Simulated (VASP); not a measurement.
A convergence study with VASP on TaC (rock salt): a few settings are varied, all else stays as given below, so the limit is that of these other settings. The cell's lengths are 1 % over those of the tabulated start and one atom is moved, so it is off equilibrium.

```
CELL_PARAMETERS angstrom
      0.00000     2.25230     2.25230
      2.25230     0.00000     2.25230
      2.25230     2.25230     0.00000
ATOMIC_POSITIONS crystal
  Ta 0.00000 0.00000 0.00000
  C  0.48655 0.51345 0.51345
```

Level of theory: PBE GGA, VASP's PBE PAW potentials (set 64) (plane waves; VASP). The last row used: 700 eV cut-off, 12×12×12 Γ-centred mesh, first-order Methfessel-Paxton smearing of 0.10 eV, potentials Ta_pv C.

```csv
setting,E (eV/atom),pressure (GPa),electronic steps
"ALGO = Normal, EDIFF = 1E-2",-11.0875,-4.42,9
"ALGO = Normal, EDIFF = 1E-3",-11.0874,-5.26,10
"ALGO = Normal, EDIFF = 1E-4",-11.0874,-5.09,11
"ALGO = Normal, EDIFF = 1E-5",-11.0874,-4.95,12
"ALGO = Normal, EDIFF = 1E-6",-11.0874,-4.99,13
"ALGO = Normal, EDIFF = 1E-8",-11.0874,-4.99,14
"ALGO = Normal, EDIFF = 1E-9",-11.0874,-4.99,17
"ALGO = Fast, EDIFF = 1E-2",-11.0873,-2.91,9
"ALGO = Fast, EDIFF = 1E-3",-11.0874,-5.27,11
"ALGO = Fast, EDIFF = 1E-4",-11.0874,-4.78,12
"ALGO = Fast, EDIFF = 1E-5",-11.0874,-4.93,14
"ALGO = Fast, EDIFF = 1E-6",-11.0874,-4.98,16
"ALGO = Fast, EDIFF = 1E-7",-11.0874,-4.99,18
"ALGO = Fast, EDIFF = 1E-8",-11.0874,-5.00,22
"ALGO = Fast, EDIFF = 1E-9",-11.0874,-5.00,28
"ALGO = All, EDIFF = 1E-2",-11.0863,-5.12,12
"ALGO = All, EDIFF = 1E-3",-11.0873,-4.92,14
"ALGO = All, EDIFF = 1E-4",-11.0874,-4.97,16
"ALGO = All, EDIFF = 1E-5",-11.0874,-5.01,19
"ALGO = All, EDIFF = 1E-6",-11.0874,-4.98,21
"ALGO = All, EDIFF = 1E-7",-11.0874,-4.99,24
"ALGO = All, EDIFF = 1E-8",-11.0874,-4.99,27
"ALGO = All, EDIFF = 1E-9",-11.0874,-4.99,29
```

Left out are rungs that failed or repeat a setting and relaxations that didn't move; long series are thinned to 24 rows.

The compound is TaC in the rock salt structure. The cell was not relaxed at this level, it is distorted from the ideal structure. The electron count is odd and the run is not spin-polarised, which forces a metal.
